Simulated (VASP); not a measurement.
Consider the following.

```
Al32NO47
1.0
    9.17585    -4.80660     0.00041
    9.17585     4.80660     0.00041
    6.65764     0.00000     7.93570
Al O N
32 47 1
Direct
  0.42198   0.42584   0.42808
  0.17600   0.17600   0.17600
  0.07400   0.07400   0.07400
  0.32400   0.32400   0.32400
  0.42600   0.42600   0.92600
  0.17600   0.17600   0.67600
  0.07400   0.07400   0.57400
  0.32300   0.32629   0.82542
  0.42600   0.92600   0.42600
  0.17600   0.67600   0.17600
  0.07400   0.57400   0.07400
  0.32400   0.82400   0.32400
  0.42600   0.92600   0.92600
  0.17276   0.67334   0.68024
  0.07935   0.57028   0.57542
  0.32400   0.82400   0.82400
  0.92600   0.42600   0.42600
  0.67600   0.17600   0.17600
  0.57400   0.07400   0.07400
  0.82400   0.32400   0.32400
  0.92600   0.42600   0.92600
  0.67600   0.17600   0.67600
  0.57400   0.07400   0.57400
  0.82400   0.32400   0.82400
  0.92600   0.92600   0.42600
  0.67600   0.67600   0.17600
  0.57400   0.57400   0.07400
  0.82400   0.82400   0.32400
  0.92600   0.92600   0.92600
  0.67600   0.67600   0.67600
  0.57400   0.57400   0.57400
  0.82400   0.82400   0.82400
  0.22200   0.02800   0.37500
  0.02800   0.37500   0.22200
  0.27800   0.47200   0.12500
  0.12500   0.27800   0.47200
  0.47200   0.12500   0.27800
  0.37500   0.22200   0.02800
  0.22200   0.02800   0.87500
  0.02850   0.37650   0.72526
  0.12576   0.27974   0.96636
  0.47155   0.12439   0.77655
  0.37979   0.21935   0.52480
  0.21444   0.52804   0.37999
  0.02800   0.87500   0.22200
  0.27800   0.97200   0.12500
  0.12020   0.77451   0.47784
  0.47816   0.62101   0.27506
  0.37500   0.72200   0.02800
  0.21727   0.52809   0.87904
  0.02800   0.87500   0.72200
  0.27800   0.97200   0.62500
  0.12500   0.77800   0.97200
  0.47200   0.62500   0.77800
  0.37658   0.72148   0.52315
  0.72200   0.02800   0.37500
  0.52800   0.37500   0.22200
  0.77800   0.47200   0.12500
  0.62521   0.28310   0.47218
  0.97200   0.12500   0.27800
  0.87500   0.22200   0.02800
  0.72200   0.02800   0.87500
  0.52310   0.37454   0.72636
  0.77800   0.47200   0.62500
  0.62500   0.27800   0.97200
  0.97200   0.12500   0.77800
  0.87500   0.22200   0.52800
  0.72200   0.52800   0.37500
  0.52800   0.87500   0.22200
  0.77800   0.97200   0.12500
  0.62500   0.77800   0.47200
  0.97200   0.62500   0.27800
  0.87500   0.72200   0.02800
  0.72200   0.52800   0.87500
  0.52800   0.87500   0.72200
  0.77800   0.97200   0.62500
  0.62500   0.77800   0.97200
  0.97200   0.62500   0.77800
  0.87500   0.72200   0.52800
  0.28004   0.46789   0.62971
```
Cell charge +2.

These are PBE GGA, VASP's PBE PAW potentials (set 64) (plane waves; VASP) values and carry that method's errors. Run with PREC = Normal, LREAL = Auto, ISYM = 0, NELECT = 381.0, EDIFF = 1E-5, 400 eV cut-off, 1×1×1 Γ-centred mesh, Gaussian smearing of 0.050 eV, potentials Al O N. Starting moments (MAGMOM): 80*0.0125. The cell's moment is fixed (NUPDOWN = 1).

The cell is charged, with a uniform compensating background. The supercell is sampled at Γ alone, which is coarse: total energies, pressure and levels can be off, energies of defects by several tenths of an eV.

Q: The ions are relaxed. Give the cell that the relaxation ends in.

A: 
```
Al32NO47
1.0
    9.17585    -4.80660     0.00041
    9.17585     4.80660     0.00041
    6.65764     0.00000     7.93570
Al O N
32 47 1
Direct
  0.43384   0.42521   0.41057
  0.17402   0.17312   0.18169
  0.07369   0.07347   0.07426
  0.32128   0.32365   0.32249
  0.42611   0.42852   0.92804
  0.17567   0.17627   0.67669
  0.07266   0.07580   0.57431
  0.32449   0.31608   0.83998
  0.42575   0.92788   0.42534
  0.17568   0.67825   0.17401
  0.07137   0.57407   0.07659
  0.32459   0.82138   0.32462
  0.42523   0.92527   0.92726
  0.16939   0.68325   0.68368
  0.06636   0.58043   0.56673
  0.32354   0.82473   0.82360
  0.92502   0.42614   0.42693
  0.67694   0.17585   0.17537
  0.57385   0.07283   0.07500
  0.82453   0.32465   0.32307
  0.92841   0.42511   0.92577
  0.67701   0.17593   0.67559
  0.57364   0.07278   0.57480
  0.82188   0.32398   0.82509
  0.92373   0.92791   0.42524
  0.67631   0.67604   0.17619
  0.57673   0.57565   0.06879
  0.82169   0.82409   0.32379
  0.92565   0.92792   0.92672
  0.67390   0.67704   0.67622
  0.57346   0.57409   0.57371
  0.82203   0.82585   0.82515
  0.22105   0.02518   0.37846
  0.02820   0.37426   0.22291
  0.27727   0.47244   0.12531
  0.12443   0.27843   0.47173
  0.47105   0.12550   0.27903
  0.37336   0.22034   0.03336
  0.22136   0.02953   0.87484
  0.03519   0.37762   0.71779
  0.12466   0.27703   0.97476
  0.47209   0.12402   0.78030
  0.37487   0.22172   0.52799
  0.22066   0.52901   0.37305
  0.02759   0.87509   0.22267
  0.27813   0.97012   0.12655
  0.12674   0.77211   0.47499
  0.47276   0.62510   0.27564
  0.37539   0.72162   0.02760
  0.22072   0.52913   0.87754
  0.02522   0.87875   0.72317
  0.27878   0.97088   0.62485
  0.12445   0.77970   0.97161
  0.47127   0.62534   0.77879
  0.37216   0.71451   0.53259
  0.72038   0.02988   0.37468
  0.52946   0.37631   0.21713
  0.77964   0.47161   0.12384
  0.62597   0.27745   0.47006
  0.97158   0.12379   0.28029
  0.87581   0.22252   0.02663
  0.71988   0.02931   0.87574
  0.52803   0.37483   0.72248
  0.77889   0.47087   0.62567
  0.62432   0.27866   0.97137
  0.97167   0.12691   0.77844
  0.87418   0.22191   0.52903
  0.72023   0.52833   0.37561
  0.52719   0.87399   0.22376
  0.77752   0.97217   0.12524
  0.62282   0.77797   0.47209
  0.96997   0.62528   0.27894
  0.87462   0.72205   0.02790
  0.72461   0.52868   0.87202
  0.52777   0.87562   0.72144
  0.77890   0.97074   0.62528
  0.62598   0.77813   0.97010
  0.97755   0.62297   0.77549
  0.87075   0.72463   0.52737
  0.29712   0.45315   0.62505
```
Cell charge +2. The cell ends with 1.00 μB, with 0.84 μB on N; on the first 30 sites (all Al) -0.01 0.00 0.00 0.00 0.00 0.00 0.00 -0.01 0.00 0.00 0.00 0.00 0.00 0.00 0.00 0.00 0.00 0.00 0.00 0.00 0.00 0.00 0.00 0.00 0.00 0.00 0.00 0.00 0.00 0.00 μB.

Q: How much energy does the relaxation gain?

A: The energy (σ→0) changes by -10.6 meV/atom, in 14 ionic steps. Part of the gain comes from the start, in which atoms around N were displaced from their lattice sites.

The cell is a supercell with a defect, built from Al2O3 (corundum): N_O, charge +2. One hole is spread over the host's oxygens in the valence band, so this is not a +2 state localised on the defect. Other total moments were not tried here.
